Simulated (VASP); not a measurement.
# ZrPtAu (ZrPtAu in the AlB2 type) (P-6m2) in VASP: a series of runs

ZrPtAu (ZrPtAu in the AlB2 type) is run at these levels: PBE; tasks: single point, relaxation of cell and atoms.

Everything below comes from runs of VASP 6.6.1. Logs are shortened: lines on timing, memory, paths and dates and some standing lists are left out, and cuts for length are marked.

## Step 1: The cell of the first run

The structure is hexagonal, space group P-6m2 (No. 187). The conventional cell has a = 4.675 Å, b = 4.675 Å, c = 2.886 Å, α = 90.00°, β = 90.00°, γ = 120.00°. Zr (site symmetry -6m2) has 2 Zr at 2.89 Å and 6 Au at 3.06 Å and 6 Pt at 3.06 Å within 3.8 Å. Au (site symmetry -6m2) has 3 Pt at 2.70 Å and 2 Au at 2.89 Å and 6 Zr at 3.06 Å within 3.6 Å. Within 3.6 Å of Pt (site symmetry -6m2) lie 3 Au at 2.70 Å and 2 Pt at 2.89 Å and 6 Zr at 3.06 Å.

## Step 2: Single point, PBE

The input, INCAR:

```
SYSTEM = ZrPtAu
  PREC = Accurate
  ENCUT = 520
  EDIFF = 1E-7
  ISMEAR = 0
  SIGMA = 0.1
  LREAL = .False.
  LASPH = .True.
  NELM = 60
  ALGO = Normal
  ISIF = 2
  LWAVE = .False.
  LCHARG = .False.
  GGA = PE
  NBANDS = 24
```

The input, KPOINTS:

```
regular mesh
0
Gamma
  9 9 10
  0 0 0
```

The input, POSCAR:

```
ZrPtAu
1.0
    4.6750356450      0.0000000000      0.0000000000
   -2.3375178225      4.0486996321      0.0000000000
    0.0000000000      0.0000000000      2.8863237216
Zr Au Pt
1 1 1
Direct
    0.0000000000      0.0000000000      0.0000000000
    0.3333333333      0.6666666667      0.5000000000
    0.6666666667      0.3333333333      0.5000000000
```

Potentials or basis: VASP PAW PBE potentials, release 64 (Zr_sv, Au, Pt).

The run is started by

```sh
> cat potpaw_PBE.64/Zr_sv/POTCAR potpaw_PBE.64/Au/POTCAR potpaw_PBE.64/Pt/POTCAR > POTCAR
> mpirun -np 1 vasp_std > vasp.out
```

OUTCAR:

```text
SYSTEM = ZrPtAu
   PREC = Accurate
   ENCUT = 520
   EDIFF = 1E-7
   ISMEAR = 0
   LREAL = .False.
   LASPH = .True.
   NELM = 60
   ISIF = 2
   GGA = PE

 ion  position               nearest neighbor table
   1  0.000  0.000  0.000-   2 3.06   3 3.06   2 3.06   3 3.06   2 3.06   2 3.06   3 3.06   3 3.06
                             3 3.06   3 3.06   2 3.06   2 3.06
   2  0.333  0.667  0.500-   3 2.70   3 2.70   3 2.70   1 3.06   1 3.06   1 3.06   1 3.06   1 3.06
                             1 3.06
   3  0.667  0.333  0.500-   2 2.70   2 2.70   2 2.70   1 3.06   1 3.06   1 3.06   1 3.06   1 3.06
                             1 3.06

  LATTYP: Found a hexagonal cell.
 ALAT       =     4.6750356450
 C/A-ratio  =     0.6173907411

  Lattice vectors:

 A1 = (   4.6750356450,   0.0000000000,   0.0000000000)
 A2 = (  -2.3375178225,   4.0486996321,   0.0000000000)
 A3 = (   0.0000000000,   0.0000000000,   2.8863237216)

Analysis of symmetry for initial positions (statically):
=====================================================================
 Subroutine PRICEL returns:
 Original cell was already a primitive cell.

 Routine SETGRP: Setting up the symmetry group for a
 hexagonal supercell.

 Subroutine GETGRP returns: Found 12 space group operations
 (whereof 12 operations were pure point group operations)
 out of a pool of 24 trial point group operations.

The static configuration has the point symmetry D_3h.

Analysis of symmetry for dynamics (positions and initial velocities):
=====================================================================
 Subroutine PRICEL returns:
 Original cell was already a primitive cell.

 Routine SETGRP: Setting up the symmetry group for a
 hexagonal supercell.

 Subroutine GETGRP returns: Found 12 space group operations
 (whereof 12 operations were pure point group operations)
 out of a pool of 24 trial point group operations.

The dynamic configuration has the point symmetry D_3h.

 Subroutine INISYM returns: Found 12 space group operations
 (whereof 12 operations are pure point group operations),
 and found     1 'primitive' translations

----------------------------------------------------------------------------------------

                                     Primitive cell

  volume of cell :      54.6318

  direct lattice vectors                    reciprocal lattice vectors
     4.675035645  0.000000000  0.000000000     0.213902112  0.123496442  0.000000000
    -2.337517823  4.048699632  0.000000000     0.000000000  0.246992884  0.000000000
[... 83 lines left out ...]
   LSORBIT =      F    spin-orbit coupling
   LASPH  =      T    aspherical Exc in radial PAW
   ENCUT  =  520.0 eV  38.22 Ry    6.18 a.u.   8.69  8.69  5.37*2*pi/ulx,y,z
   NELM   =     60;   NELMIN=  2; NELMDL= -5     # of ELM steps
   EDIFF  = 0.1E-06   stopping-criterion for ELM
   LREAL  =      F    real-space projection
   EDIFFG = 0.1E-05   stopping-criterion for IOM
   NSW    =      0    number of steps for IOM
   IBRION =     -1    ionic relax: 0-MD 1-quasi-New 2-CG
   NFREE  =      0    steps in history (QN), initial steepest desc. (CG)
   ISIF   =      2    stress and relaxation
   ISYM   =      2    0-nonsym 1-usesym 2-fastsym
   POTIM  = 0.5000    time-step for ionic-motion
   TEBEG  =    0.0;   TEEND  =   0.0 temperature during run
   PSTRESS=    0.0 pullay stress
   NELECT =      33.0000    total number of electrons
   NUPDOWN=      -1.0000    fix difference up-down
   EMIN   =  10.00;   EMAX   =-10.00  energy-range for DOS
   EFERMI =   0.00;   METHOD = LEGACY
   ISMEAR =     0;   SIGMA  =   0.10  broadening in eV -4-tet -1-fermi 0-gaus
   EFERMI_NEDOS =   21; number of points for ismear=-14 and -15
   IALGO  =     38    algorithm
   IMIX   =      4    mixing-type and parameters
     AMIX     =   0.40;   BMIX     =  1.00
     AMIX_MAG =   1.60;   BMIX_MAG =  1.00
  volume/ion in A,a.u.               =      18.21       122.89
  Fermi-wavevector in a.u.,A,eV,Ry     =   1.383877  2.615149 26.056746  1.915117
  Thomas-Fermi vector in A             =   2.508434
   LORBIT       =      0    0 simple, 1 ext, 2 COOP (PROOUT), +10 PAW based schemes
   GGA     = PE    functional components
   LHFCALC =     F    Hartree Fock is set to
   AEXX    =    0.0000 exact exchange contribution
   IVDW    =     0    specifies the selected vdW correction
   LEPSILON=     F    determine dielectric tensor
   LRPA    =     F    only Hartree local field effects (RPA)
 non-spin polarized calculation
 Gauss-broadening in eV      SIGMA  =   0.10
  energy-cutoff  :      520.00
  volume of cell :       54.63
 maximum number of plane-waves:      1487
 NGX is ok and might be reduce to    36
   NGX = 17   NGY = 17   NGZ = 11

 number of electron      33.0000002 magnetization

 Free energy of the ion-electron system (eV)
  ---------------------------------------------------
  ext. energy  EPLUGINS =         0.00000000
  ---------------------------------------------------
  free energy    TOTEN  =       -19.83670999 eV

  energy without entropy =      -19.82412232  energy(sigma->0) =      -19.83041616

 E-fermi :   9.7904     XC(G=0): -12.3220

 val. band max:        9.7684638304   @ k =   0.2222   0.1111   0.1000
 cond. band min:       9.8216219067   @ k =   0.3333   0.0000   0.1000
 fundamental gap:      0.0531580763
 Fermi energy:         9.7904155148

 k-point     1 :       0.0000    0.0000    0.0000
  band No.  band energies     occupation
      1     -39.2712      2.00000
      2     -17.2993      2.00000
      3     -17.2993      2.00000
      4     -16.6268      2.00000
      5       1.3502      2.00000
      6       3.8120      2.00000
[... 637 lines left out ...]
     23      20.4725      0.00000
     24      20.6636      0.00000

 [... further k-points ...]
[... 5 lines left out ...]
  --------------------------------------------------------------------------------------
  -------------------------------------------------------------------------------------
  Total       -0.0868107     -0.0868107     -0.0247183      0.0000000     -0.0000000      0.0000000
  in kB       -2.5458824     -2.5458824     -0.7249083      0.0000000     -0.0000000      0.0000000
  external PRESSURE =      -1.9388910 kB  Pullay stress =       0.0000000 kB

 VOLUME and BASIS-vectors are now :
 -----------------------------------------------------------------------------
  energy-cutoff  :      520.00
  volume of cell :       54.63
      direct lattice vectors                 reciprocal lattice vectors
     4.675035645  0.000000000  0.000000000     0.213902112  0.123496442  0.000000000
    -2.337517823  4.048699632  0.000000000     0.000000000  0.246992884  0.000000000
     0.000000000  0.000000000  2.886323722     0.000000000  0.000000000  0.346461484

 POSITION                                       TOTAL-FORCE (eV/Angst)
 -----------------------------------------------------------------------------------
      0.00000      0.00000      0.00000        -0.000000      0.000000      0.000000
     -0.00000      2.69913      1.44316         0.000000     -0.000000      0.000000
      2.33752      1.34957      1.44316        -0.000000      0.000000      0.000000
 -----------------------------------------------------------------------------------
    total drift:                                0.000000     -0.000000     -0.000000

  FREE ENERGIE OF THE ION-ELECTRON SYSTEM (eV)
  ---------------------------------------------------
  free  energy   TOTEN  =       -19.8367099934 eV

  energy  without entropy=      -19.8241223194  energy(sigma->0) =      -19.83041616
```

OSZICAR:

```text
N       E                     dE             d eps       ncg     rms          rms(c)
DAV:   1     0.237244669545E+03    0.23724E+03   -0.17193E+04  3456   0.134E+03
DAV:   2    -0.129011526998E+02   -0.25015E+03   -0.23716E+03  4104   0.338E+02
DAV:   3    -0.211325058905E+02   -0.82314E+01   -0.80981E+01  5208   0.551E+01
DAV:   4    -0.212923322168E+02   -0.15983E+00   -0.15968E+00  4304   0.673E+00
DAV:   5    -0.212955399923E+02   -0.32078E-02   -0.32076E-02  4760   0.839E-01    0.162E+01
DAV:   6    -0.200722154145E+02    0.12233E+01   -0.34013E+00  3896   0.173E+01    0.890E+00
DAV:   7    -0.198756968198E+02    0.19652E+00   -0.68007E-01  4264   0.768E+00    0.330E+00
DAV:   8    -0.198395609083E+02    0.36136E-01   -0.11587E-01  4072   0.289E+00    0.157E+00
DAV:   9    -0.198389978350E+02    0.56307E-03   -0.20270E-02  4160   0.133E+00    0.493E-01
DAV:  10    -0.198369010799E+02    0.20968E-02   -0.62738E-03  4248   0.800E-01    0.135E-01
DAV:  11    -0.198366964960E+02    0.20458E-03   -0.79946E-04  4048   0.253E-01    0.514E-02
DAV:  12    -0.198367093661E+02   -0.12870E-04   -0.57791E-05  4120   0.834E-02    0.901E-03
DAV:  13    -0.198367102129E+02   -0.84674E-06   -0.22087E-06  4320   0.149E-02    0.349E-03
DAV:  14    -0.198367100418E+02    0.17108E-06   -0.19075E-07  3216   0.378E-03    0.729E-04
DAV:  15    -0.198367099934E+02    0.48410E-07   -0.17178E-08  2056   0.934E-04
   1 F= -.19836710E+02 E0= -.19830416E+02  d E =-.125877E-01
```

stdout:

```text
POSCAR found type information on POSCAR ZrAuPt
 POSCAR found :  3 types and       3 ions
 scaLAPACK will be used
 LDA part: xc-table for (Slater+PW92), standard interpolation
 POSCAR, INCAR and KPOINTS ok, starting setup
 FFT: planning ... GRIDC
 FFT: planning ... GRID_SOFT
 FFT: planning ... GRID
 WAVECAR not read
 entering main loop
```

It took 89 s on 1 thread of Intel Xeon Platinum 8175M at 2.50GHz (Skylake/Cascade Lake), shared host; peak memory 0.26 GiB.

Results:

```yaml
Free_energy: -19.8367 eV
Pressure: -0.2 GPa
Band_gap_on_the_k_mesh: zero (an odd number of electrons rules out a gap without spin polarisation)
```

Levels at points of the mesh, in eV from the Fermi level:
```tsv
k point	band 13	band 14	band 15	band 16	band 17	band 18	band 19	band 20	band 21	band 22
(0.00, 0.00, 0.00)	-3.46	-1.44	-1.44	-0.95	-0.68	-0.68	3.97	4.16	4.16	7.27
(0.00, 0.00, 0.50)	-3.04	-2.43	-0.93	1.34	1.88	1.88	3.41	3.41	6.22	6.63
```

Caveat: spin-orbit coupling is left out, which moves the levels of the heavy elements.

## Step 3: Relaxation of cell and atoms, PBE

The input, INCAR:

```
ALGO = Normal ; EDIFF = 1E-6
EDIFFG = -0.005 ; ENCUT = 600
GGA = PE ; IBRION = 2
ISIF = 3 ; ISMEAR = 0
LASPH = True ; LCHARG = False
LREAL = False ; LWAVE = False
NELM = 60 ; NSW = 100
PREC = Accurate ; SIGMA = 0.1
```

The input, KPOINTS:

```
k-points
0
Gamma
  9 9 10
```

The input, POSCAR:

```
ZrPtAu
1.0
    4.6759539215      0.0000000000      0.0000000000
   -2.3379769608      4.0494948830      0.0000000000
    0.0000000000      0.0000000000      2.8881327532
Zr Au Pt
1 1 1
Direct
    0.0000000000      0.0000000000      0.0000000000
    0.3333333333      0.6666666667      0.5000000000
    0.6666666667      0.3333333333      0.5000000000
```

Potentials or basis: VASP PAW PBE potentials, release 64 (Zr_sv, Au, Pt).

The run is started by

```sh
> cat potpaw_PBE.64/Zr_sv/POTCAR potpaw_PBE.64/Au/POTCAR potpaw_PBE.64/Pt/POTCAR > POTCAR
> mpirun -np 1 vasp_std > vasp.out
```

It took 3.2 min on 1 thread of Intel Xeon Platinum 8175M at 2.50GHz (Skylake/Cascade Lake), shared host; peak memory 0.28 GiB.

Results (log left out):

| Property | Result |
| --- | --- |
| Free energy | -19.8366 eV |
| Relaxed volume | 18.20 Å³/atom |
| Relaxed cell | a = 4.673 Å, b = 4.673 Å, c = 2.887 Å, α = 90.00°, β = 90.00°, γ = 120.00° |
| Space group after relaxing (to 0.1 Å) | P-6m2 (No. 187) |
| Energy gained by relaxing | 0.0 meV/atom |
| Ionic steps | 3 |
| Pressure after relaxing | 0.0 GPa |
| Band gap on the k mesh | zero (an odd number of electrons rules out a gap without spin polarisation) |

Final structure:
```xyz
3
Lattice="4.6728 0.0000 0.0000 -2.3364 4.0468 0.0000 0.0000 0.0000 2.8870" Properties=species:S:1:pos:R:3 pbc="T T T"
Zr    0.0000    0.0000    2.8870
Au    0.0000    2.6979    1.4435
Pt    2.3364    1.3489    1.4435
```

Levels at points of the mesh, in eV from the Fermi level:
| k point | band 14 | band 15 | band 16 | band 17 | band 18 | band 19 | band 20 |
| --- | --- | --- | --- | --- | --- | --- | --- |
| (0.00, 0.00, 0.00) | -1.45 | -1.45 | -0.94 | -0.68 | -0.68 | 3.98 | 4.16 |
| (0.00, 0.00, 0.50) | -2.44 | -0.93 | 1.33 | 1.89 | 1.89 | 3.41 | 3.41 |

Caveat: spin-orbit coupling is left out, which moves the levels of the heavy elements.

The gap in the log of VASP goes by the Fermi energy; the results here count the filled bands.